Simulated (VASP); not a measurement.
Consider the following.

```yaml
crystal:
  lattice:
    - [0.00537, 4.54864, 4.54863]
    - [4.55398, 0.00003, 4.55397]
    - [2.27700, 2.27700, 0.00000]
  atoms:
    - { symbol: Hf, position: [0.99725, 0.00092, 0.00184] }
    - { symbol: Hf, position: [0.99725, 0.50092, 0.00184] }
    - { symbol: Hf, position: [0.50275, 0.99908, 0.99816] }
    - { symbol: Hf, position: [0.50275, 0.49908, 0.99816] }
    - { symbol: N, position: [0.25000, 0.25000, 0.50000] }
    - { symbol: N, position: [0.25000, 0.75000, 0.50000] }
    - { symbol: C, position: [0.75000, 0.25000, 0.50000] }
    - { symbol: C, position: [0.75000, 0.75000, 0.50000] }
```

Method: PBEsol GGA, VASP's PBE PAW potentials (set 64) (plane waves; VASP 6.6.1). Numerical set-up: 520 eV cut-off, 7×7×13 Γ-centred mesh, tetrahedra with Blöchl corrections, potentials Hf_pv N C.

The cores are frozen, which limits the accuracy of field gradients.

Q: Give the principal components of the electric field gradient (V/Å²) and the asymmetry η at each nucleus.

A: 
| atom | Vxx | Vyy | Vzz | η |
|---|---|---|---|---|
| Hf1 | -6.6 | -6.0 | 12.6 | 0.05 |
| Hf2 | -6.6 | -6.0 | 12.6 | 0.05 |
| Hf3 | -6.6 | -6.0 | 12.6 | 0.05 |
| Hf4 | -6.6 | -6.0 | 12.6 | 0.05 |
| N5 | 2.4 | 2.3 | -4.7 | 0.01 |
| N6 | 2.4 | 2.3 | -4.7 | 0.01 |
| C7 | -1.0 | -0.8 | 1.8 | 0.07 |
| C8 | -1.0 | -0.8 | 1.8 | 0.07 |

The structure was generated: Hf4C2N2 was put into an ordered model structure (R-3m), which need not be its known phase. It was relaxed first. Every nucleus lies on a threefold axis, so by symmetry Vxx = Vyy and η = 0. The small non-zero η values are numerical artefacts: the 7×7×13 mesh in this cell doesn't keep the threefold symmetry.
